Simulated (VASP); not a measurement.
VASP runs on LiTaO₃ (space group R3c) share one base input (PBEsol GGA, plane waves, VASP's PBE PAW potentials (set 64)) and change the settings named in each case.

### INCAR
```
! general
SYSTEM  = LiTaO3
PREC    = Accurate
ENCUT   = 400
LREAL   = .FALSE.
LASPH   = .TRUE.

! electronic loop
EDIFF   = 1E-6
NELM    = 100
ALGO    = Normal
LMAXMIX = 6

! smearing
ISMEAR  = 0
SIGMA   = 0.01

! functional
GGA     = PS

! ions
ISIF    = 2

! output
LWAVE   = .FALSE.
LCHARG  = .FALSE.
```

**POSCAR**
```
LiTaO3
5.4768480
  0.4686965934   0.2706021785   0.8408911476
 -0.4686965934   0.2706021785   0.8408911476
  0.0000000000  -0.5412041744   0.8408911476
Li Ta O
2 2 6
Cartesian
  0.0000000000   0.0000001309   1.8082018703
 -0.0000000000   0.0000000396   0.5468651489
  0.0000000000   0.0000000001   0.0013698117
 -0.0000000000   0.0000000914   1.2627065331
  0.1827166800   0.2421023814   1.0885251817
 -0.3010250741   0.0371862218   1.0885251817
  0.1183083941  -0.2792883668   1.0885251817
 -0.1183083941   0.2619158989   1.5089707555
  0.2859799134  -0.0284997058   1.5089707555
 -0.1676715193  -0.2334158654   1.5089707555
```

KPOINTS:
```
Automatic
0
gamma
8 8 8
0.5 0.5 0.5
```

POTCAR, in this order: Li_sv Ta_pv O (PBE.64 set). Program: vasp_std.

| change | E(σ→0) (eV/atom) | pressure (GPa) | gap on the mesh (eV) |
|---|---|---|---|
| base run | -8.7969 | -6.68 | 3.83 |
| ENCUT = 160 | -10.7401 | -291.31 | 3.69 |
| ENCUT = 200 | -9.8949 | -178.52 | 3.88 |
| ENCUT = 240 | -9.4098 | -107.51 | 4.00 |
| ENCUT = 280 | -9.0199 | -61.36 | 3.86 |
| ENCUT = 320 | -8.9002 | -32.49 | 3.84 |
| ENCUT = 360 | -8.8230 | (withheld) | 3.84 |
| ENCUT = 460 | -8.7808 | (withheld) | 3.82 |
| ENCUT = 520 | -8.7781 | -0.38 | 3.82 |
| ENCUT = 600 | -8.7797 | -0.61 | 3.82 |
| ENCUT = 700 | -8.7814 | -0.65 | 3.82 |
| ENCUT = 800 | -8.7818 | -0.41 | 3.82 |

**Question.** Complete the blanks.

**Answer.** 
- ENCUT = 460, pressure (GPa): -1.41
- ENCUT = 360, pressure (GPa): -15.64

Energies of different potentials or functionals have different zeros.  Unless said otherwise, spin-orbit coupling is left out, though it shifts the bands of the heavy elements here. The base run's pressure lies -6.27 GPa from that at 800 eV (Pulay error).

Left out are runs that ran out of time, are held back, or changed the cell or the kind of run, fixed moments of cells without a moment, rows past the twelfth, gaps on odd meshes, pressures of charged cells and columns that move by less than the noise.

The structure comes from a computed database's LiTaO3 entry; how it stands against other phases isn't given here. The cell was not relaxed at this level.
